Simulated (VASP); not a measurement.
Ga₃Ge (space group Pm-3m): computed properties

All values below come from PBEsol GGA, VASP's PBE PAW potentials (set 64) (plane waves; VASP).

```json
{
  "space_group": "Pm-3m (221)",
  "cell": "a = 4.164 Å, b = 4.164 Å, c = 4.164 Å, α = 90.00°, β = 90.00°, γ = 90.00°",
  "volume_per_atom": "18.06 Å³/atom",
  "band gap (over mesh and band path)": "none (metal, semimetal or under 0.01 eV)",
  "density": "6.48 g/cm³",
  "optical Γ-point spectrum": "23 (×3), 58 (×3), 140 (×3) cm⁻¹",
  "C11": "-31.6 GPa",
  "C12": "95.5 GPa",
  "C44": "-39.5 GPa"
}
```

```
Ga3Ge
1.0
    4.16442     0.00000     0.00000
    0.00000     4.16442     0.00000
    0.00000     0.00000     4.16442
Ga Ge
3 1
Direct
  0.00000   0.50000   0.50000
  0.50000   0.00000   0.50000
  0.50000   0.50000   0.00000
  0.00000   0.00000   0.00000
```

With C11 below C12 and C44 negative, these elastic constants break the Born conditions: as computed, the cubic cell is mechanically unstable, a stationary point held by symmetry. They come from a single 8×8×8 k-mesh with the tetrahedron method. Finite-difference elastic constants of metals are sensitive to mesh and smearing; shear constants can be off by tens of GPa, so the sizes here, and the sign of C44, aren't settled.

The structure comes from a computed database's Ga3Ge entry (Pm-3m); how it stands against other phases isn't given here. It was relaxed first. Symmetry was kept, so distortions that lower it aren't found. The electron count is odd and the run is not spin-polarised, which forces a metal.
